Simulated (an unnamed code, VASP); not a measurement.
**TaN in two plane-wave programs**

Aim: how closely do two programs agree when they are given the same cell, functional and k mesh? The structure shown is the end of the unnamed-code relaxation below.

Program: the unnamed code. Level of theory: plane waves, with VASP 6.6.1 beside it; PBEsol. Results are calculated unless marked as measured.

### Step 1. The structure

Symmetry: R-3m, No. 166, trigonal system. The conventional cell has a = 3.155 Å, b = 3.155 Å, c = 7.376 Å, α = 90.00°, β = 90.00°, γ = 120.00°. Nearest to Ta lie 6 N at 2.20 Å. Nearest to N lie 6 Ta at 2.20 Å. Farther neighbours and most contacts between anions are not listed.

Structure file:

```
Ta N
1.0
     3.15507    0.00000    0.00000
    -1.57753    2.73237    0.00000
     0.00000    0.00000    7.37632
Ta N
3 3
Direct
  0.00000 0.00000 0.00000
  0.33333 0.66667 0.33333
  0.66667 0.33333 0.66667
  0.00000 0.00000 0.50000
  0.33333 0.66667 0.83333
  0.66667 0.33333 0.16667
```

### Step 2. The unnamed code: relaxation, PBEsol

The unnamed code runs on its PAW soft_1 files.

This run makes the geometry at which the two programs are then compared.

File input.yaml:

```yaml
crystal:
  lattice:
    - [3.15506808, 0.0, 0.0]
    - [-1.57753404, 2.7323691079, 0.0]
    - [0.0, 0.0, 7.485850736]
  atoms:
    - { symbol: Ta, position: [0.0, 0.0, 0.0] }
    - { symbol: Ta, position: [0.3333333, 0.6666667, 0.3333333] }
    - { symbol: Ta, position: [0.6666667, 0.3333333, 0.6666667] }
    - { symbol: "N", position: [0.0, 0.0, 0.5] }
    - { symbol: "N", position: [0.3333333, 0.6666667, 0.8333333] }
    - { symbol: "N", position: [0.6666667, 0.3333333, 0.1666667] }
kpoints:
  mp_grid: { grid: [16, 16, 6] }
scf:
  occupations: { method: fermi_dirac, width: 0.05 }
hamiltonian:
  xc: pbesol
  pseudopotentials: { kind: paw, paw: { folder: soft_1 }, xc_functional: pbe }
basis:
  ecutwfc: 600
output:
  forces: true
  stress: true
relax:
  f_tol: 0.005
  max_steps: 70
  cell: { stress_tol: 0.02, p_target: 0, fix: [a, b, alpha, beta, gamma] }
```

Command:

```sh
$ dft run input.yaml --threads 4 --pin off --max-ram 10240MiB --backend cpu --events-out ev --progress --plain --runs-dir out
```

Numbers of over 12 decimals in the logs are rounded to 6 here.

What it wrote:

```text
Engine: dft, x86_64-unknown-linux-gnu
Pseudopotentials: kind: paw
Pseudopotential: Ta, paw, valence charge 13, recommended cutoff 420 eV (normal), soft_1/Ta.paw
Pseudopotential: N, paw, valence charge 5, recommended cutoff 420 eV (normal), soft_1/N.paw
Functional definition: PBEsol
  exchange = pbesol_x
  correlation = pbesol_c
Crystal: 6 atoms, lattice volume = 64.534 Å³
Basis set: ecut = 600 eV, 2165 PW (Γ), exchange–correlation on 54×54×120 points (8 copies of the dense FFT grid, shifted against one another)
Bands: 33, of which v1, the nominal top of the filled ones, is band 27 counted from 1 (26 counted from 0)
Symmetry: 36 space group operations
Space group: R-3m (ITA 166), of the structure as read, at distance tolerance 4.0e-5 Å
k-points: 162 of 1536
Non-local potential: Ta, projectors of the file, l = 0: 3, l = 1: 2, l = 2: 2, l = 3: 1
Non-local potential: N, projectors of the file, l = 0: 2, l = 1: 2, l = 2: 1
PAW form: soft (Blöchl's): semilocal exchange-correlation on the pseudo side does not see the compensation charge
PAW frozen core: Ta, regenerated for the run's functional, and the local potential with it (the file was generated under x = pbe(κ = 0.804, μ = 0.219515), c = pbe(β = 0.066725))
PAW frozen core: N, regenerated for the run's functional, and the local potential with it (the file was generated under x = pbe(κ = 0.804, μ = 0.219515), c = pbe(β = 0.066725))
PAW one-centre angular grid: Ta, 590 points (default); XC on 64 Gauss nodes
PAW one-centre angular grid: N, 110 points (default); XC on 64 Gauss nodes
Initial density: superposition of atomic densities (chi_scale 0.1, normalization cell, long waves kept (reshape's long-wave potential 0.00 eV rms))
Initial wavefunctions: pseudopotential atomic-orbital guess
Functional: x = pbesol(κ = 0.804, μ = 0.123457), c = pbesol(β = 0.046)
SCF iter   1: F=—  HF=-30564.125790 eV  |F-HF|=—  |Δ(HF+E_count)|=         —  Δρ=4.58e-2  dr2=1.29e0  ethr=3.10e-3  ⟨swp⟩=5.2  Hψ=21230  notcnv=0
preconditioner: auto → Kerker (q_TF=auto, 2.648 Å⁻¹)  [metal: Δε(μ)=0.015 eV  Ē_g=9.939 eV  σ=0.050 eV  W_gap=0.08  n_scr=24 (ndim 8)  ℏωp=25.3 eV  f_vac=0.000  D(μ)=2.38/eV (n_scr^D=24)]
SCF iter   2: F=—  HF=-30563.919249 eV  |F-HF|=—  |Δ(HF+E_count)|=   2.07e-1  Δρ=2.53e-2  dr2=1.81e-1  ethr=2.39e-3  ⟨swp⟩=2.1  Hψ=9023  notcnv=0  defer=62
SCF iter   3: F=—  HF=-30563.904701 eV  |F-HF|=—  |Δ(HF+E_count)|=   1.45e-2  Δρ=9.67e-3  dr2=2.95e-2  ethr=3.34e-4  ⟨swp⟩=2.0  Hψ=6030  notcnv=0  defer=73
SCF iter   4: F=—  HF=-30563.900924 eV  |F-HF|=—  |Δ(HF+E_count)|=   3.78e-3  Δρ=8.83e-4  dr2=3.74e-4  ethr=5.46e-5  ⟨swp⟩=2.2  Hψ=6920  notcnv=0  defer=73
SCF iter   5: F=—  HF=-30563.900909 eV  |F-HF|=—  |Δ(HF+E_count)|=   1.55e-5  Δρ=2.00e-4  dr2=2.57e-5  ethr=6.93e-7  ⟨swp⟩=2.0  Hψ=7633  notcnv=0  defer=73
SCF iter   6: F=—  HF=-30563.900893 eV  |F-HF|=—  |Δ(HF+E_count)|=   1.55e-5  Δρ=2.95e-5  dr2=4.81e-7  ethr=4.75e-8  ⟨swp⟩=2.0  Hψ=7750  notcnv=0  defer=72
SCF iter   7: F=-30563.900893 eV  HF=-30563.900893 eV  |F-HF|=1.27e-10  |Δ(HF+E_count)|=   5.79e-8  Δρ=3.49e-6  dr2=4.29e-9  ethr=1.85e-10  ⟨swp⟩=4.1  Hψ=18759  notcnv=0
SCF 1 converged in 7 iterations: F = -30563.900893 eV  dr2 = 4.29e-9
  greatest PAW one-centre occupation: 0.999 electrons in one spin orbital (limit 2), on the Ta atom at site 2 (counted from 0), in its partial waves of l = 0
relax step   1: F+E_penalty+E_count = -30563.90089310 eV  Δ(F+E_penalty+E_count) = +0.000e0 eV  max|allowed force component| = 1.056e-26 eV/Å  Δτ_max = 0.0000 Å  P = -9.181 GPa  Ω = 64.534 Å³  fix = [a, b, alpha, beta, gamma]  reactions: a -10.492, b -10.492 GPa  (7 SCF iters, dr2 threshold 1.00e-7 eV, accepted)
[...]
relax step   2: F+E_penalty+E_count = -30563.91519769 eV  Δ(F+E_penalty+E_count) = -1.430e-2 eV  max|allowed force component| = 7.933e-27 eV/Å  Δτ_max = 0.0000 Å  P = -1.629 GPa  Ω = 63.100 Å³  energy of the carried Pulay correction = +1.510e-4 eV  fix = [a, b, alpha, beta, gamma]  reactions: a -4.304, b -4.304 GPa  (5 SCF iters, dr2 threshold 6.00e-7 eV, accepted)
[...]
relax step   3: F+E_penalty+E_count = -30563.92073259 eV  Δ(F+E_penalty+E_count) = -5.535e-3 eV  max|allowed force component| = 8.678e-27 eV/Å  Δτ_max = 0.0000 Å  P = -4.476 GPa  Ω = 63.619 Å³  energy of the carried Pulay correction = +9.595e-5 eV  fix = [a, b, alpha, beta, gamma]  reactions: a -6.601, b -6.601 GPa  (4 SCF iters, dr2 threshold 6.00e-7 eV, accepted)
[...]
relax step   4: F+E_penalty+E_count = -30563.92075753 eV  Δ(F+E_penalty+E_count) = -2.495e-5 eV  max|allowed force component| = 1.687e-27 eV/Å  Δτ_max = 0.0000 Å  P = -4.317 GPa  Ω = 63.590 Å³  energy of the carried Pulay correction = +9.908e-5 eV  fix = [a, b, alpha, beta, gamma]  reactions: a -6.471, b -6.471 GPa  (3 SCF iters, dr2 threshold 1.27e-7 eV, accepted)
[...]
relax step   5: F+E_penalty+E_count = -30563.92066260 eV  Δ(F+E_penalty+E_count) = +9.494e-5 eV  max|allowed force component| = 4.981e-28 eV/Å  Δτ_max = 0.0000 Å  P = -4.318 GPa  Ω = 63.590 Å³  fix = [a, b, alpha, beta, gamma]  reactions: a -6.471, b -6.471 GPa  stress off target by 1.09e-2 GPa on what of the cell is left free  SCF on the basis re-selected at this cell (its energy is not comparable with the rows above)  (5 SCF iters)
basis re-selected at this cell: Δ(F+E_penalty+E_count) = +9.494e-5 eV, ΔP = -0.000 GPa vs the last step (what re-selecting the basis moved, of the pressure what is left beyond the Pulay correction that the steps carried, after the strain that the cell walked since its last selection, with what the two solves' SCF thresholds leave and, on support functions, any second-order correction that the steps lacked; it is no m [...]
SCF converged after 5 iterations
Free energy (F): -30563.920663 eV
Harris-Foulkes:  -30563.920663 eV  (|F-HF|=3.64e-12)
Internal energy: -30563.902586 eV  (E = F + TS)
E sigma→0 (E₀):  -30563.911624 eV
Entropy (-TS):   -0.018076 eV (-3.013 meV/atom)
Fermi energy:    21.456324 eV
--- Per-component energies (eV) ---
  E_band       = -142.285749
  E_kinetic    = 1573.894065
  E_local      = -1704.901236  (includes V_loc(G=0)·N_el)
  E_nonlocal   = 79.342601
  E_hartree    = 607.934257
  E_xc         = -1137.143182
  E_vxc        = -930.859240  (∫ρ·V_xc dr)
  E_paw        = -24913.873828  (= ΣΔE_a)
  E_vpaw       = -375.630584  (= ΣTr[D̂ρ^β])
  E_aug_tail   = 0.000129  (compensation charges beyond the density's cutoff)
  E_ewald      = -5069.880828
  E_core_change = 0.725435  (= ΣΔE_core)
  E_smearing   = -0.018076  (= −TS)
  E_closure    = 0.000000  (closes the sum)
  Σ components = -30563.920663   (vs F -30563.920663, Δ=0.00e0)
--- Forces (eV/Å), atoms counted from 1 ---
  atom   1  Ta     0.00000000     0.00000000     0.00000000
  atom   2  Ta    -0.00000000     0.00000000     0.00000000
  atom   3  Ta     0.00000000     0.00000000    -0.00000000
  atom   4  N      0.00000000     0.00000000     0.00000000
  atom   5  N      0.00000000     0.00000000     0.00000000
  atom   6  N      0.00000000     0.00000000     0.00000000
  max |Σ_I F_I| component: 4.45e-28 eV/Å
--- Stress (GPa, compression-positive) ---
       -6.471261       0.000000       0.000000
        0.000000      -6.471261       0.000000
        0.000000      -0.000000      -0.010872
  P = ⅓ Tr σ = -4.3178 GPa (-43.178 kbar)
--- Relaxed structure (4 steps of the walk, 4 accepted, 1 SCFs on fresh bases) ---
  F+E_penalty+E_count = -30563.92066260 eV   max|allowed force component| = 4.981e-28 eV/Å   (the final SCF, on the basis selected at the relaxed cell)
  cell:  # Å, volume = 63.5898 Å³
    - [3.155068, 0, 0]
    - [-1.577534, 2.732369, 0]
    - [0, 0, 7.376316]
  atoms:
    - { symbol: Ta, position: [0, 0, 0] }
    - { symbol: Ta, position: [0.333333, 0.666667, 0.333333] }
    - { symbol: Ta, position: [0.666667, 0.333333, 0.666667] }
    - { symbol: N, position: [0, 0, 0.5] }
    - { symbol: N, position: [0.333333, 0.666667, 0.833333] }
    - { symbol: N, position: [0.666667, 0.333333, 0.166667] }
```

Run time: 9.6 s. Hardware: 4 threads of AMD EPYC 9B45 (Zen 5), shared host; peak memory 0.78 GiB.

### Step 3. VASP: single point, PBEsol, pair 1

The same cell, functional, mesh and smearing now go to VASP, with its own data sets.

Lines of VASP's logs that name or quote its potential files are left out.

File INCAR:

```
SYSTEM = TaN
PREC = Accurate
ENCUT = 600
EDIFF = 1E-06
NELM = 120
ISMEAR = -1
SIGMA = 0.05
LREAL = .FALSE.
ALGO = Normal
GGA = PS
NBANDS = 30
LASPH = .TRUE.
LORBIT = 11
LWAVE = .FALSE.
LCHARG = .FALSE.
ISIF = 2
GGA_COMPAT = .FALSE.
KPAR = 2
```

File POSCAR:

```
TaN
1.0
    3.1550680800      0.0000000000      0.0000000000
   -1.5775340400      2.7323691079      0.0000000000
    0.0000000000      0.0000000000      7.3763158855
Ta N
3 3
Direct
    1.0000000000      1.0000000000      0.0000000000
    0.3333333333      0.6666666667      0.3333333333
    0.6666666667      0.3333333333      0.6666666667
    1.0000000000      1.0000000000      0.5000000000
    0.3333333333      0.6666666667      0.8333333333
    0.6666666667      0.3333333333      0.1666666667
```

File KPOINTS:

```
Automatic mesh
0
Gamma
16 16 6
0 0 0
```

The projector-augmented-wave data sets are Ta_pv and N (PBE family, release 64).

Command:

```sh
$ mpirun -np 2 vasp_std
```

What it wrote:

```text
[banner, memory and clock lines left out]
running    2 mpi-ranks, on    1 nodes
 distrk:  each k-point on    1 cores,    2 groups
 distr:  one band on    1 cores,    1 groups

 POSCAR found type information on POSCAR TaN
 POSCAR found :  2 types and       6 ions
|                                                                             |
|               ----> ADVICE to this user running VASP <----                  |
|                                                                             |
|     You enforced a specific xc type in the INCAR file but a different       |
|     [... a line on the potential file left out ...]
|     I HOPE YOU KNOW WHAT YOU ARE DOING!                                     |
|                                                                             |

 LDA part: xc-table for (Slater+PW92), standard interpolation
 POSCAR, INCAR and KPOINTS ok, starting setup
 FFT: planning ... GRIDC
 FFT: planning ... GRID_SOFT
 FFT: planning ... GRID
 WAVECAR not read
 entering main loop
       N       E                     dE             d eps       ncg     rms          rms(c)
DAV:   1     0.478616217812E+03    0.47862E+03   -0.28760E+04  9720   0.189E+03
DAV:   2    -0.452550715041E+02   -0.52387E+03   -0.50655E+03 11120   0.522E+02
DAV:   3    -0.770822775462E+02   -0.31827E+02   -0.30958E+02 12036   0.120E+02
DAV:   4    -0.779607980857E+02   -0.87852E+00   -0.84488E+00 12662   0.172E+01
DAV:   5    -0.779814354865E+02   -0.20637E-01   -0.20522E-01 12382   0.192E+00    0.423E+01
DAV:   6    -0.699261225431E+02    0.80553E+01   -0.46703E+01 12272   0.387E+01    0.191E+01
DAV:   7    -0.696787121749E+02    0.24741E+00   -0.23308E+00 11596   0.852E+00    0.931E+00
DAV:   8    -0.696189811095E+02    0.59731E-01   -0.22344E-01 11786   0.326E+00    0.677E-01
DAV:   9    -0.696112373556E+02    0.77438E-02   -0.46439E-02 12072   0.101E+00    0.218E-01
DAV:  10    -0.696110434874E+02    0.19387E-03   -0.55992E-03 12696   0.543E-01    0.103E-01
DAV:  11    -0.696107998536E+02    0.24363E-03   -0.83393E-04 12128   0.165E-01    0.269E-02
DAV:  12    -0.696107958122E+02    0.40413E-05   -0.10607E-04 13242   0.569E-02    0.450E-03
DAV:  13    -0.696107954684E+02    0.34386E-06   -0.16333E-06  8456   0.864E-03
   1 F= -.69610795E+02 E0= -.69601709E+02  d E =-.181733E-01
```

From OUTCAR (step 3):

```text
ion  position               nearest neighbor table
   1  0.000  0.000  0.000-   5 2.20   6 2.20   5 2.20   6 2.20   6 2.20   5 2.20   2 3.06   3 3.06
                             2 3.06   3 3.06   2 3.06   3 3.06
   2  0.333  0.667  0.333-   6 2.20   6 2.20   4 2.20   6 2.20   4 2.20   4 2.20   1 3.06   1 3.06
                             1 3.06   3 3.06   3 3.06   3 3.06
   3  0.667  0.333  0.667-   5 2.20   5 2.20   4 2.20   5 2.20   4 2.20   4 2.20   1 3.06   1 3.06
                             1 3.06   2 3.06   2 3.06   2 3.06
   4  0.000  0.000  0.500-   2 2.20   3 2.20   2 2.20   3 2.20   3 2.20   2 2.20
   5  0.333  0.667  0.833-   3 2.20   3 2.20   1 2.20   3 2.20   1 2.20   1 2.20
   6  0.667  0.333  0.167-   2 2.20   2 2.20   1 2.20   2 2.20   1 2.20   1 2.20

  LATTYP: Found a hexagonal cell.
 ALAT       =     3.1550680800
 C/A-ratio  =     2.3379260601

 Subroutine GETGRP returns: Found 12 space group operations
 (whereof 12 operations were pure point group operations)

The static configuration has the point symmetry D_3d.

 Found    162 irreducible k-points:

   k-points           NKPTS =    162   k-points in BZ     NKDIM =    162   number of bands    NBANDS=     30

   dimension x,y,z NGX =    28 NGY =   28 NGZ =   60
   dimension x,y,z NGXF=    56 NGYF=   56 NGZF=  120

   ENCUT  =  600.0 eV  44.10 Ry    6.64 a.u.   6.30  6.30 14.73*2*pi/ulx,y,z

   NELECT =      48.0000    total number of electrons

 k-points in reciprocal lattice and weights: Automatic mesh
   0.00000000  0.00000000  0.00000000       0.001
   0.06250000  0.00000000  0.00000000       0.004
   0.12500000  0.00000000  0.00000000       0.004
   0.18750000 -0.00000000  0.00000000       0.004
   0.25000000  0.00000000  0.00000000       0.004
   0.31250000  0.00000000  0.00000000       0.004
   0.37500000 -0.00000000  0.00000000       0.004
   0.43750000  0.00000000  0.00000000       0.004
   0.50000000  0.00000000  0.00000000       0.002
[...]
0.37500000  0.25000000  0.50000000       0.004
   0.31250000  0.31250000  0.50000000       0.004

 average (electrostatic) potential at core
       1 -34.5714       2 -34.5714       3 -34.5714       4 -61.3041       5 -61.3041
       6 -61.3041

 E-fermi :   9.3781

 k-point     1 :       0.0000    0.0000    0.0000
  band No.  band energies     occupation
    ...
     22       7.0057      2.00000
     23       7.0057      2.00000
     24       7.7350      2.00000
     25       9.3919      0.86268
     26       9.3919      0.86268
     27       9.4704      0.27224
     28       9.4704      0.27224
     29      10.0604      0.00000
     30      10.0604      0.00000

 k-point     2 :       0.0625    0.0000    0.0000
  band No.  band energies     occupation
    ...
     22       7.1830      2.00000
     23       7.2717      2.00000
     24       7.9018      2.00000
     25       8.7599      1.99999
     26       9.1568      1.97634
     27       9.6597      0.00713
     28       9.6942      0.00358
     29       9.9343      0.00003
     30      10.3740      0.00000

 k-point     3 :       0.1250    0.0000    0.0000
  band No.  band energies     occupation
    ...
     22       7.3566      2.00000
     23       7.8109      2.00000
     24       7.8493      2.00000
     25       8.3472      2.00000
     26       9.1331      1.98521
     27       9.4901      0.19234
     28      10.1855      0.00000
     29      10.8382      0.00000
     30      11.0839      0.00000

  Total       -2.1318005     -2.1318005      0.4046083      0.0000000      0.0000000      0.0000000
  in kB      -53.7117778    -53.7117778     10.1943077      0.0000000      0.0000000      0.0000000
  external PRESSURE =     -32.4097493 kB  Pullay stress =       0.0000000 kB

  energy-cutoff  :      600.00
  volume of cell :       63.59
      direct lattice vectors                 reciprocal lattice vectors
     3.155068080  0.000000000  0.000000000     0.316950371  0.182991382  0.000000000
    -1.577534040  2.732369108  0.000000000     0.000000000  0.365982765  0.000000000
     0.000000000  0.000000000  7.376315886     0.000000000  0.000000000  0.135569031

 POSITION                                       TOTAL-FORCE (eV/Angst)
 -----------------------------------------------------------------------------------
      0.00000      0.00000      0.00000        -0.000000     -0.000000      0.000000
     -0.00000      1.82158      2.45877         0.000000     -0.000000     -0.000000
      1.57753      0.91079      4.91754        -0.000000     -0.000000      0.000000
      0.00000      0.00000      3.68816        -0.000000     -0.000000      0.000000
     -0.00000      1.82158      6.14693        -0.000000      0.000000      0.000000
      1.57753      0.91079      1.22939         0.000000     -0.000000      0.000000
 -----------------------------------------------------------------------------------
    total drift:                               -0.000000      0.000000      0.000000

  FREE ENERGIE OF THE ION-ELECTRON SYSTEM (eV)
  ---------------------------------------------------
  free  energy   TOTEN  =       -69.6107954684 eV

  energy  without entropy=      -69.5926221337  energy(sigma->0) =      -69.60170880

 total charge
# of ion       s       p       d       tot
------------------------------------------
    1        0.276   6.225   2.460   8.960
    2        0.276   6.225   2.460   8.960
    3        0.276   6.225   2.460   8.960
    4        1.219   2.520   0.000   3.739
    5        1.219   2.520   0.000   3.739
    6        1.219   2.520   0.000   3.739
--------------------------------------------------
tot          4.486  26.233   7.379  38.098

[... 3 further parts left out ...]
```

The run ends at a pressure of -3.24 GPa.

### Step 4. Differences

Known differences besides the potentials themselves: the data sets hold 54 valence electrons in the unnamed code (on its PAW soft_1 files) and 48 in VASP; the unnamed code makes its cores anew for this functional, VASP keeps those of its PBE data sets; the unnamed code's pressure holds a Pulay correction, VASP's none. Total energies have different zeros and are not compared.

Compared:

| quantity | unnamed code | VASP | difference |
| --- | --- | --- | --- |
| pressure (GPa) | -4.32 | -3.24 | -1.08 |

### Step 5. Other set-ups

Further runs change the set-up of one program: the unnamed code's method, potentials or start, or VASP's data sets, cutoff or form of LDA. The table gives that difference for each run.

| run | pressure (GPa) |
| --- | --- |
| as above | -1.1 |
| VASP with the data sets Ta_sv_GW and N | -0.28 |

(Continued in part 2 of 2.)

[Lines on the potential files, build, host, timing and source positions are cut from VASP's logs without a mark.]

[Logs are printed without paths, hosts, clocks, repeated set-up lines and the standing remarks that a program may print on its own settings, such as how far it seeks lower states.]

[Hosts, paths, dates, database ids (printed as entryN), source tags and the programs' standing remarks are cut or masked in the printed files.]

[VASP runs that did not converge can be left out without a line of their own.]
